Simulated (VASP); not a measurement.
Co (hcp, atomic positions not fully relaxed): computed properties

Calculation: r2SCAN meta-GGA, VASP's PBE PAW potentials (set 64) (plane waves; VASP).

This is hcp cobalt with its layers left slightly unevenly spaced, which lowers the detected space group to P-3m1 (164). The cell is a = b = 2.464 Å, c = 4.026 Å, α = β = 90.00°, γ = 120.00°. The volume per atom comes out as 10.58 Å³/atom. The band gap (over mesh and band path) comes out as none (metal, semimetal or under 0.01 eV). The cell moment is 3.48 μB and the density is 9.25 g/cm³.

```yaml
crystal:
  lattice:
    - [2.46360, 0.00000, 0.00000]
    - [-1.23180, 2.13354, 0.00000]
    - [0.00000, 0.00000, 4.02605]
  atoms:
    - { symbol: Co, position: [0.66667, 0.33333, 0.25582] }
    - { symbol: Co, position: [0.33333, 0.66667, 0.74418] }
```

The run has a spin-polarised start.

The structure comes from a computed database's Co entry (P-3m1); how it stands against other phases isn't given here. It was relaxed first, but the relaxation stopped before the layers reached the even spacing of hcp, so P-3m1 is a leftover of the starting structure and not a separate phase of cobalt. Symmetry was kept, so distortions that lower it aren't found.
